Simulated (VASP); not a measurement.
# K3SeF (antiperovskite type (invented)) in VASP: a series of runs

K3SeF (antiperovskite type (invented)) is run at these levels: PBE; tasks: single point.

Program: VASP 6.6.1. These are calculated values, not measurements. Logs are shortened: lines on timing, memory, paths and dates and some standing lists are left out, and cuts for length are marked.

**1. The cell of the first run**

The structure is trigonal, space group R-3m (No. 166). Conventional cell: a = 8.776 Å, b = 8.776 Å, c = 10.588 Å, α = 90.00°, β = 90.00°, γ = 120.00°. Within 5.7 Å of F (site symmetry -3m) lie 12 K at 4.34 to 4.39 Å and 8 Se at 5.29 to 5.37 Å. Se (site symmetry -3m) has 6 K at 3.09 Å within 4.1 Å. K (site symmetry 2/m) has 2 Se at 3.09 Å within 4.1 Å.

**2. Single point, PBE (strain trig of -0.005)**

The input, INCAR:

```
SYSTEM = K3SeF
PREC = Accurate
ENCUT = 520
EDIFF = 1E-7
ISMEAR = 0
SIGMA = 0.01
LREAL = .False.
LASPH = .True.
NELM = 100
ALGO = Normal
ISIF = 2
LWAVE = .False.
LCHARG = .False.
GGA = PE
NBANDS = 28
```

The input, KPOINTS:

```
regular mesh
0
Gamma
  4 4 4
  0 0 0
```

The input, POSCAR:

```
K3SeF
1.0
    6.1749078393     -0.0308745392     -0.0308745392
   -0.0308745392      6.1749078393     -0.0308745392
   -0.0308745392     -0.0308745392      6.1749078393
F Se K
1 1 3
Direct
    0.0000000000      0.0000000000      0.0000000000
    0.5000000000      0.5000000000      0.5000000000
    0.5000000000      0.5000000000      0.0000000000
    0.5000000000      0.0000000000      0.5000000000
    0.0000000000      0.5000000000      0.5000000000
```

Potentials or basis: VASP PAW PBE potentials, release 64 (F, Se, K_sv).

The run is started by

```
cat potpaw_PBE.64/F/POTCAR potpaw_PBE.64/Se/POTCAR potpaw_PBE.64/K_sv/POTCAR > POTCAR
mpirun -np 1 vasp_std > vasp.out
```

OUTCAR:

```text
SYSTEM = K3SeF
   PREC = Accurate
   ENCUT = 520
   EDIFF = 1E-7
   ISMEAR = 0
   LREAL = .False.
   LASPH = .True.
   NELM = 100
   ISIF = 2
   GGA = PE

 ion  position               nearest neighbor table
   1  0.000  0.000  0.000-
   2  0.500  0.500  0.500-   3 3.09   4 3.09   5 3.09   3 3.09   4 3.09   5 3.09
   3  0.500  0.500  0.000-   2 3.09   2 3.09
   4  0.500  0.000  0.500-   2 3.09   2 3.09
   5  0.000  0.500  0.500-   2 3.09   2 3.09

  LATTYP: Found a trigonal (rhomboedric) cell.
 ALAT       =     6.1750622101
 COS(alpha) =    -0.0099745013

  Lattice vectors:

 A1 = (   6.1749078393,  -0.0308745392,  -0.0308745392)
 A2 = (  -0.0308745392,   6.1749078393,  -0.0308745392)
 A3 = (  -0.0308745392,  -0.0308745392,   6.1749078393)

Analysis of symmetry for initial positions (statically):
=====================================================================
 Subroutine PRICEL returns:
 Original cell was already a primitive cell.

 Routine SETGRP: Setting up the symmetry group for a
 trigonal (rhombohedral) supercell.

 Subroutine GETGRP returns: Found 12 space group operations
 (whereof 12 operations were pure point group operations)
 out of a pool of 12 trial point group operations.

The static configuration has the point symmetry D_3d.

Analysis of symmetry for dynamics (positions and initial velocities):
=====================================================================
 Subroutine PRICEL returns:
 Original cell was already a primitive cell.

 Routine SETGRP: Setting up the symmetry group for a
 trigonal (rhombohedral) supercell.

 Subroutine GETGRP returns: Found 12 space group operations
 (whereof 12 operations were pure point group operations)
 out of a pool of 12 trial point group operations.

The dynamic configuration has the point symmetry D_3d.

 Subroutine INISYM returns: Found 12 space group operations
 (whereof 12 operations are pure point group operations),
 and found     1 'primitive' translations

----------------------------------------------------------------------------------------

                                     Primitive cell

  volume of cell :     235.4283

  direct lattice vectors                    reciprocal lattice vectors
     6.174907839 -0.030874539 -0.030874539     0.161953875  0.000813839  0.000813839
    -0.030874539  6.174907839 -0.030874539     0.000813839  0.161953875  0.000813839
    -0.030874539 -0.030874539  6.174907839     0.000813839  0.000813839  0.161953875

  length of vectors
     6.175062210  6.175062210  6.175062210     0.161957965  0.161957965  0.161957965

  position of ions in fractional coordinates (direct lattice)
     0.000000000  0.000000000  0.000000000
     0.500000000  0.500000000  0.500000000
     0.500000000  0.500000000  0.000000000
     0.500000000  0.000000000  0.500000000
     0.000000000  0.500000000  0.500000000

  ion indices of the primitive-cell ions
   primitive index   ion index
                 1           1
                 2           2
                 3           3
                 4           4
                 5           5

----------------------------------------------------------------------------------------

 KPOINTS: regular mesh

Automatic generation of k-mesh.
 Grid dimensions read from file:
 generate k-points for:    4    4    4

 Generating k-lattice:

  Cartesian coordinates                     Fractional coordinates (reciprocal lattice)
     0.040488469  0.000203460  0.000203460     0.250000000  0.000000000  0.000000000
     0.000203460  0.040488469  0.000203460     0.000000000  0.250000000  0.000000000
     0.000203460  0.000203460  0.040488469     0.000000000  0.000000000  0.250000000

  Length of vectors
     0.040489491  0.040489491  0.040489491

  Shift w.r.t. Gamma in fractional coordinates (k-lattice)
     0.000000000  0.000000000  0.000000000

 Subroutine IBZKPT returns following result:
 ===========================================

 Found     13 irreducible k-points:

 Following reciprocal coordinates:
            Coordinates               Weight
  0.000000  0.000000  0.000000      1.000000
  0.250000 -0.000000 -0.000000      6.000000
  0.500000 -0.000000 -0.000000      3.000000
  0.250000  0.250000 -0.000000      6.000000
  0.500000  0.250000 -0.000000     12.000000
 -0.250000  0.250000  0.000000      6.000000
  0.500000  0.500000 -0.000000      3.000000
  0.250000  0.250000  0.250000      2.000000
  0.500000  0.250000  0.250000      6.000000
 -0.250000  0.250000  0.250000      6.000000
  0.500000  0.500000  0.250000      6.000000
 -0.250000  0.500000  0.250000      6.000000
  0.500000  0.500000  0.500000      1.000000
   k-points           NKPTS =     13   k-points in BZ     NKDIM =     13   number of bands    NBANDS=     28
   number of dos      NEDOS =    301   number of ions     NIONS =      5
   total plane-waves  NPLWV = 110592
   dimension x,y,z NGX =    48 NGY =   48 NGZ =   48
   dimension x,y,z NGXF=    96 NGYF=   96 NGZF=   96
   ions per type =               1   1   3
   NGX,Y,Z   is equivalent  to a cutoff of  12.92, 12.92, 12.92 a.u.
   NGXF,Y,Z  is equivalent  to a cutoff of  25.85, 25.85, 25.85 a.u.
 SYSTEM =  K3SeF
   PREC   = accura    normal or accurate (medium, high low for compatibility)
   ISTART =      0    job   : 0-new  1-cont  2-samecut
   ICHARG =      2    charge: 1-file 2-atom 10-const
   ISPIN  =      1    spin polarized calculation?
   LNONCOLLINEAR =      F non collinear calculations
   LSORBIT =      F    spin-orbit coupling
   LASPH  =      T    aspherical Exc in radial PAW
   ENCUT  =  520.0 eV  38.22 Ry    6.18 a.u.  11.48 11.48 11.48*2*pi/ulx,y,z
   NELM   =    100;   NELMIN=  2; NELMDL= -5     # of ELM steps
   EDIFF  = 0.1E-06   stopping-criterion for ELM
   LREAL  =      F    real-space projection
   EDIFFG = 0.1E-05   stopping-criterion for IOM
   NSW    =      0    number of steps for IOM
   IBRION =     -1    ionic relax: 0-MD 1-quasi-New 2-CG
   NFREE  =      0    steps in history (QN), initial steepest desc. (CG)
   ISIF   =      2    stress and relaxation
   ISYM   =      2    0-nonsym 1-usesym 2-fastsym
   POTIM  = 0.5000    time-step for ionic-motion
   TEBEG  =    0.0;   TEEND  =   0.0 temperature during run
   PSTRESS=    0.0 pullay stress
   NELECT =      40.0000    total number of electrons
   NUPDOWN=      -1.0000    fix difference up-down
   EMIN   =  10.00;   EMAX   =-10.00  energy-range for DOS
   EFERMI =   0.00;   METHOD = LEGACY
   ISMEAR =     0;   SIGMA  =   0.01  broadening in eV -4-tet -1-fermi 0-gaus
   EFERMI_NEDOS =   21; number of points for ismear=-14 and -15
   IALGO  =     38    algorithm
   IMIX   =      4    mixing-type and parameters
     AMIX     =   0.40;   BMIX     =  1.00
     AMIX_MAG =   1.60;   BMIX_MAG =  1.00
  volume/ion in A,a.u.               =      47.09       317.75
  Fermi-wavevector in a.u.,A,eV,Ry     =   0.906724  1.713460 11.186015  0.822149
  Thomas-Fermi vector in A             =   2.030446
   LORBIT       =      0    0 simple, 1 ext, 2 COOP (PROOUT), +10 PAW based schemes
   GGA     = PE    functional components
   LHFCALC =     F    Hartree Fock is set to
   AEXX    =    0.0000 exact exchange contribution
   IVDW    =     0    specifies the selected vdW correction
   LEPSILON=     F    determine dielectric tensor
   LRPA    =     F    only Hartree local field effects (RPA)
 non-spin polarized calculation
 Gauss-broadening in eV      SIGMA  =   0.01
  energy-cutoff  :      520.00
  volume of cell :      235.43
 maximum number of plane-waves:      6360
 NGX is ok and might be reduce to    48
   NGX = 23   NGY = 23   NGZ = 23

 number of electron      40.0000021 magnetization

 Free energy of the ion-electron system (eV)
  ---------------------------------------------------
  ext. energy  EPLUGINS =         0.00000000
  ---------------------------------------------------
  free energy    TOTEN  =       -14.95174996 eV

  energy without entropy =      -14.95174996  energy(sigma->0) =      -14.95174996

 E-fermi :  -1.7398     XC(G=0):  -5.7488

 val. band max:       -1.8178300425   @ k =   0.0000   0.0000   0.0000
 cond. band min:       0.0748098367   @ k =   0.0000   0.0000   0.0000
 fundamental gap:      1.8926398791
 Fermi energy:        -1.7397760714

 k-point     1 :       0.0000    0.0000    0.0000
  band No.  band energies     occupation
      1     -31.6533      2.00000
      2     -31.6414      2.00000
      3     -31.6414      2.00000
      4     -20.5474      2.00000
      5     -15.2314      2.00000
      6     -15.2314      2.00000
[... 20 lines left out ...]
     27       4.8311      0.00000
     28       4.8313      0.00000

 k-point     2 :       0.2500   -0.0000   -0.0000
  band No.  band energies     occupation
      1     -31.6518      2.00000
      2     -31.6429      2.00000
      3     -31.6414      2.00000
      4     -20.5474      2.00000
      5     -15.2253      2.00000
      6     -15.2251      2.00000
[... 20 lines left out ...]
     27       4.3429      0.00000
     28       4.9942      0.00000

 k-point     3 :       0.5000   -0.0000   -0.0000
  band No.  band energies     occupation
      1     -31.6493      2.00000
      2     -31.6453      2.00000
      3     -31.6414      2.00000
      4     -20.5474      2.00000
      5     -15.2162      2.00000
      6     -15.2147      2.00000
[... 20 lines left out ...]
     27       4.3608      0.00000
     28       4.4009      0.00000

 k-point     4 :       0.2500    0.2500   -0.0000
  band No.  band energies     occupation
      1     -31.6504      2.00000
      2     -31.6435      2.00000
      3     -31.6422      2.00000
      4     -20.5474      2.00000
      5     -15.2324      2.00000
      6     -15.2156      2.00000
[... 237 lines left out ...]
     27       3.6128      0.00000
     28       4.6137      0.00000

 k-point    12 :      -0.2500    0.5000    0.2500
  band No.  band energies     occupation
      1     -31.6474      2.00000
      2     -31.6453      2.00000
      3     -31.6432      2.00000
      4     -20.5473      2.00000
      5     -15.2690      2.00000
      6     -15.2352      2.00000
[... 20 lines left out ...]
     27       4.1361      0.00000
     28       4.2701      0.00000

 k-point    13 :       0.5000    0.5000    0.5000
  band No.  band energies     occupation
      1     -31.6455      2.00000
      2     -31.6455      2.00000
      3     -31.6448      2.00000
      4     -20.5471      2.00000
      5     -15.3582      2.00000
      6     -15.2448      2.00000
[... 20 lines left out ...]
     27       3.4018      0.00000
     28       4.8140      0.00000

------------------------ aborting loop because EDIFF is reached ----------------------------------------

  FORCE on cell =-STRESS in cart. coord.  units (eV):
  Direction    XX          YY          ZZ          XY          YZ          ZX
  --------------------------------------------------------------------------------------
  -------------------------------------------------------------------------------------
  Total       -0.0096327     -0.0096327     -0.0096327      0.0345197      0.0345197      0.0345197
  in kB       -0.0655543     -0.0655543     -0.0655543      0.2349197      0.2349197      0.2349197
  external PRESSURE =      -0.0655543 kB  Pullay stress =       0.0000000 kB

 VOLUME and BASIS-vectors are now :
 -----------------------------------------------------------------------------
  energy-cutoff  :      520.00
  volume of cell :      235.43
      direct lattice vectors                 reciprocal lattice vectors
     6.174907839 -0.030874539 -0.030874539     0.161953875  0.000813839  0.000813839
    -0.030874539  6.174907839 -0.030874539     0.000813839  0.161953875  0.000813839
    -0.030874539 -0.030874539  6.174907839     0.000813839  0.000813839  0.161953875

 POSITION                                       TOTAL-FORCE (eV/Angst)
 -----------------------------------------------------------------------------------
      0.00000      0.00000      0.00000        -0.000000      0.000000      0.000000
      3.05658      3.05658      3.05658         0.000000     -0.000000     -0.000000
      3.07202      3.07202     -0.03087        -0.000000      0.000000      0.000000
      3.07202     -0.03087      3.07202         0.000000      0.000000      0.000000
     -0.03087      3.07202      3.07202        -0.000000     -0.000000      0.000000
 -----------------------------------------------------------------------------------
    total drift:                                0.000000      0.000000     -0.000000

  FREE ENERGIE OF THE ION-ELECTRON SYSTEM (eV)
  ---------------------------------------------------
  free  energy   TOTEN  =       -14.9517499598 eV

  energy  without entropy=      -14.9517499598  energy(sigma->0) =      -14.95174996
```

Wall time 52 s (1 thread of Intel Xeon 6975P-C (Granite Rapids), shared host); peak memory 0.34 GiB.

Results:

```
Free energy            : -14.9517 eV
Pressure               : 0.0 GPa
Band gap on the k mesh : 1.89 eV
```

Caveat: the cell differs from its parent crystal (strain trig of -0.005). A k mesh can miss the band edges.

[end of part 1 of 2]
